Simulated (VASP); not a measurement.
Computed with rev-vdW-DF2, VASP's PBE PAW potentials (set 64) (plane waves; VASP).

Input for VASP

INCAR:
```
# general
SYSTEM  =ZnF2
PREC    =Accurate
ENCUT   =520   # plane-wave cut-off (eV)
LREAL   =.FALSE.   # projection in real space or not
LASPH   =.TRUE.

# electronic loop
EDIFF   =1E-7   # SCF stop (eV)
NELM    =100
ALGO    =Normal
LMAXMIX =4

# smearing
ISMEAR  =0   # Gaussian
SIGMA   =0.05   # width (eV)

# functional
GGA     =MK
LUSE_VDW=.TRUE.
AGGAC   =0.0
PARAM1  =0.1234568
PARAM2  =0.7114
ZAB_VDW =-1.8867

# ions
IBRION  =2   # conjugate gradients
NSW     =30
ISIF    =4   # ions and shape, fixed volume
EDIFFG  =-0.01

# output
LWAVE   =.FALSE.
LCHARG  =.FALSE.
```

### POSCAR
```
ZnF2
1.0
  4.7919742716   0.0000000000   0.0000000000
  0.0000000000   4.7919742716   0.0000000000
  0.0000000000   0.0000000000   3.1991917101
Zn F
2 4
Direct
  0.0000000000   0.0000000000   0.0000000000
  0.5000000000   0.5000000000   0.5000000000
  0.3030216858   0.3030216858   0.0000000000
  0.8030216858   0.1969783142   0.5000000000
  0.1969783142   0.8030216858   0.5000000000
  0.6969783142   0.6969783142   0.0000000000
```

### KPOINTS
```
Automatic mesh
0
Gamma
5 5 7
0 0 0
```

POTCAR, in this order: Zn F (PBE.64 set). Program: vasp_std.

The run wrote:

File OSZICAR:
```
       N       E                     dE             d eps       ncg     rms          rms(c)
DAV:   1     0.614218984556E+03    0.61422E+03   -0.27733E+04  1496   0.224E+03
DAV:   2     0.525358916906E+02   -0.56168E+03   -0.53774E+03  1673   0.535E+02
DAV:   3    -0.128168994688E+02   -0.65353E+02   -0.64966E+02  1698   0.193E+02
DAV:   4    -0.142276818214E+02   -0.14108E+01   -0.14094E+01  1726   0.311E+01
DAV:   5    -0.142409728915E+02   -0.13291E-01   -0.13290E-01  1705   0.291E+00    0.135E+01
DAV:   6    -0.113394190676E+02    0.29016E+01   -0.89413E+00  2414   0.494E+01    0.804E+00
DAV:   7    -0.114578850913E+02   -0.11847E+00   -0.23148E+00  1516   0.109E+01    0.512E+00
DAV:   8    -0.114809870764E+02   -0.23102E-01   -0.80443E-01  2303   0.176E+01    0.201E+00
DAV:   9    -0.114069626462E+02    0.74024E-01   -0.33308E-01  2656   0.172E+01    0.214E-01
DAV:  10    -0.114125114168E+02   -0.55488E-02   -0.50679E-02  1551   0.169E+00    0.245E-01
DAV:  11    -0.114116673770E+02    0.84404E-03   -0.37706E-03  2489   0.140E+00    0.319E-02
DAV:  12    -0.114117755834E+02   -0.10821E-03   -0.59390E-04  1619   0.283E-01    0.197E-02
DAV:  13    -0.114117722209E+02    0.33625E-05   -0.65739E-05  1826   0.266E-01    0.554E-03
DAV:  14    -0.114117735481E+02   -0.13272E-05   -0.10963E-05  1635   0.241E-02    0.661E-03
DAV:  15    -0.114117731094E+02    0.43868E-06   -0.76692E-06  2475   0.841E-02    0.303E-03
DAV:  16    -0.114117730061E+02    0.10326E-06   -0.13640E-06  2167   0.337E-02    0.141E-03
DAV:  17    -0.114117730032E+02    0.29886E-08   -0.17754E-07  1035   0.500E-03
   1 F= -.11411773E+02 E0= -.11411773E+02  d E =-.114118E+02
       N       E                     dE             d eps       ncg     rms          rms(c)
DAV:   1    -0.114121430268E+02   -0.37002E-03   -0.24928E-01  1488   0.380E+00    0.205E-01
DAV:   2    -0.114127134139E+02   -0.57039E-03   -0.10129E-02  1754   0.803E-01    0.115E-01
DAV:   3    -0.114125084651E+02    0.20495E-03   -0.14505E-04  2009   0.168E-01    0.487E-02
DAV:   4    -0.114124749111E+02    0.33554E-04   -0.10199E-04  2107   0.111E-01    0.749E-03
DAV:   5    -0.114124767481E+02   -0.18370E-05   -0.25390E-05  1565   0.417E-02    0.481E-03
DAV:   6    -0.114124767001E+02    0.48081E-07   -0.57174E-07  1761   0.116E-02
   2 F= -.11412477E+02 E0= -.11412477E+02  d E =-.703697E-03
       N       E                     dE             d eps       ncg     rms          rms(c)
DAV:   1    -0.114117135539E+02    0.76319E-03   -0.10713E+00  1488   0.789E+00    0.426E-01
DAV:   2    -0.114141581017E+02   -0.24445E-02   -0.43537E-02  1754   0.167E+00    0.239E-01
DAV:   3    -0.114132773047E+02    0.88080E-03   -0.63521E-04  2024   0.365E-01    0.102E-01
DAV:   4    -0.114131314574E+02    0.14585E-03   -0.44314E-04  2124   0.238E-01    0.156E-02
DAV:   5    -0.114131393805E+02   -0.79231E-05   -0.10963E-04  1565   0.862E-02    0.106E-02
DAV:   6    -0.114131391793E+02    0.20123E-06   -0.27054E-06  1869   0.287E-02    0.592E-03
DAV:   7    -0.114131391764E+02    0.28776E-08   -0.12529E-06  1916   0.281E-02    0.115E-03
DAV:   8    -0.114131391842E+02   -0.77516E-08   -0.46082E-07  1514   0.861E-03
   3 F= -.11413139E+02 E0= -.11413139E+02  d E =-.136618E-02
```

### OUTCAR
```
------------------------ aborting loop because EDIFF is reached ----------------------------------------
  FORCE on cell =-STRESS in cart. coord.  units (eV):
  Direction    XX          YY          ZZ          XY          YZ          ZX
  --------------------------------------------------------------------------------------
  Total       -1.2889050     -1.2889050     -1.3136890      0.0000000      0.0000000      0.0000000
  in kB      -28.1100930    -28.1100930    -28.6506134      0.0000000      0.0000000      0.0000000
  external PRESSURE =     -28.2902665 kB  Pullay stress =       0.0000000 kB
  volume of cell :       73.46
      direct lattice vectors                 reciprocal lattice vectors
     4.800456539  0.000000000  0.000000000     0.208313520  0.000000000  0.000000000
     0.000000000  4.800456539  0.000000000    -0.000000000  0.208313520  0.000000000
     0.000000000  0.000000000  3.187895940     0.000000000  0.000000000  0.313686525
 POSITION                                       TOTAL-FORCE (eV/Angst)
 -----------------------------------------------------------------------------------
      0.00000      0.00000      0.00000         0.000000      0.000000     -0.000000
      2.40023      2.40023      1.59395         0.000000      0.000000     -0.000000
      1.46040      1.46040      0.00000         0.001785      0.001785      0.000000
      3.86062      0.93983      1.59395         0.001785     -0.001785     -0.000000
      0.93983      3.86062      1.59395        -0.001785      0.001785     -0.000000
      3.34006      3.34006      0.00000        -0.001785     -0.001785     -0.000000
 -----------------------------------------------------------------------------------
    total drift:                                0.000000      0.000000      0.000000
  FREE ENERGIE OF THE ION-ELECTRON SYSTEM (eV)
  ---------------------------------------------------
  free  energy   TOTEN  =       -11.4131391842 eV

  energy  without entropy=      -11.4131391842  energy(sigma->0) =      -11.41313918

 reached required accuracy - stopping structural energy minimisation
```
(Selected blocks of OUTCAR.)

File CONTCAR:
```
ZnF2
   1.00000000000000
     4.8004565392801126    0.0000000000000000    0.0000000000000000
     0.0000000000000000    4.8004565392801126    0.0000000000000000
     0.0000000000000000    0.0000000000000000    3.1878959403721114
  Zn              F
     2     4
Direct
     0.0000000000000000    0.0000000000000000    0.0000000000000000
     0.5000000000000000    0.5000000000000000    0.5000000000000000
     0.3042202915633549    0.3042202915633549    0.0000000000000000
     0.8042202915633549    0.1957797084366450    0.5000000000000000
     0.1957797084366450    0.8042202915633549    0.5000000000000000
     0.6957797084366451    0.6957797084366451    0.0000000000000000
```

File OUTCAR:
```
 val. band max:       -1.9675337479   @ k =   0.0000   0.0000   0.0000

 cond. band min:       1.4480120180   @ k =   0.0000   0.0000   0.0000


 Fermi energy:        -1.7285510900

 k-point     1 :       0.0000    0.0000    0.0000
  band No.  band energies     occupation
      1     -23.1746      2.00000
      2     -22.4870      2.00000
      3     -22.4870      2.00000
      4     -22.4608      2.00000
      5      -7.6249      2.00000
      6      -6.8868      2.00000
      7      -6.2074      2.00000
      8      -6.2074      2.00000
      9      -6.0741      2.00000
     10      -4.9426      2.00000
     11      -4.8820      2.00000
     12      -4.8820      2.00000
     13      -4.8817      2.00000
     14      -4.8400      2.00000
     15      -4.8400      2.00000
     16      -4.7745      2.00000
     17      -4.7622      2.00000
     18      -4.4239      2.00000
     19      -3.6712      2.00000
     20      -3.4445      2.00000
     21      -3.1569      2.00000
     22      -3.1569      2.00000
     23      -2.8206      2.00000
     24      -2.2082      2.00000
     25      -2.2082      2.00000
     26      -1.9675      2.00000
     27       1.4480      0.00000
     28       6.9775      0.00000
     29       7.6488      0.00000
     30       7.6488      0.00000
     31      11.2659      0.00000

 k-point     2 :       0.2000    0.0000    0.0000
  band No.  band energies     occupation
      1     -23.1208      2.00000
      2     -22.5995      2.00000
      3     -22.4760      2.00000
      4     -22.4202      2.00000
      5      -7.4484      2.00000
      6      -6.8251      2.00000
      7      -6.1994      2.00000
      8      -6.1942      2.00000
      9      -5.9747      2.00000
     10      -5.3749      2.00000
     11      -5.3517      2.00000
     12      -5.0417      2.00000
     13      -4.9719      2.00000
     14      -4.9100      2.00000
     15      -4.6496      2.00000
     16      -4.5853      2.00000
     17      -4.4580      2.00000
...
```

The compound is ZnF2 in the rutile structure. This cell is one point of a volume scan, at 1.03 of the reference volume. Symmetry was kept, so distortions that lower it aren't found.
